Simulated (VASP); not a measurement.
Given:

```
CELL_PARAMETERS angstrom
      1.83127    -3.17185     0.00000
      1.83127     3.17185     0.00000
      0.00000     0.00000     5.45562
ATOMIC_POSITIONS crystal
  Mn 0.00000 0.00000 0.50000
  Mn 0.00000 0.00000 0.00000
  As 0.33333 0.66667 0.25000
  As 0.66667 0.33333 0.75000
```
Starting moments (μB, in the order of the record's atoms Mn Mn As As): 3.3 3.3 -0.1 -0.1.

These are MS2 meta-GGA, VASP's PBE PAW potentials (set 64) (plane waves; VASP 6.6.1) values and carry that method's errors. Settings: 520 eV cut-off, 11×11×6 Γ-centred mesh, tetrahedra with Blöchl corrections, potentials Mn_pv As.

The cores are frozen, which limits the accuracy of field gradients.

Question: Give the principal components of the electric field gradient (V/Å²) and the asymmetry η at each nucleus.

Answer: 
| atom | Vxx | Vyy | Vzz | η |
|---|---|---|---|---|
| Mn1 | 21.9 | 21.9 | -43.8 | 0.00 |
| Mn2 | 21.9 | 21.9 | -43.8 | 0.00 |
| As3 | -13.3 | -13.3 | 26.6 | 0.00 |
| As4 | -13.3 | -13.3 | 26.6 | 0.00 |

The compound is MnAs in the NiAs type structure. It was relaxed first, which changed the volume by -7 %.
